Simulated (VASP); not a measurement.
Data:

```xyz
1
Lattice="-1.7765 1.7765 1.7765 1.7765 -1.7765 1.7765 1.7765 1.7765 -1.7765" Properties=species:S:1:pos:R:3 pbc="T T T"
K     -1.7765     1.7765     1.7765
```

Calculation: PBE GGA, VASP's PBE PAW potentials (set 64) (plane waves; VASP). Settings: 500 eV cut-off, 14×14×14 Γ-centred mesh, first-order Methfessel-Paxton smearing of 0.10 eV, potentials K_sv.

Energy and stress use the plane-wave basis of the starting cell.

Task: The ions, cell shape and volume at an external pressure of 45.0 GPa are relaxed. What does this cell relax into?

Result: 
```xyz
1
Lattice="-1.6224 1.6224 1.6224 1.6224 -1.6224 1.6224 1.6224 1.6224 -1.6224" Properties=species:S:1:pos:R:3 pbc="T T T"
K      0.0000     0.0000     0.0000
```
Space group Im-3m (229), at a tolerance of 0.03 Å.

Task: How do energy and volume change from the first to the last step?

Result: The energy (σ→0) changes by +1244.1 meV/atom and the volume by -23.8 %, in 15 ionic steps.

The compound is K in the bcc structure. This run relaxes it under an external pressure of 45 GPa. Symmetry was kept, so distortions that lower it aren't found. Real potassium leaves the bcc structure at much lower pressure, so this is a hypothetical compressed bcc cell, not the stable phase at 45 GPa.
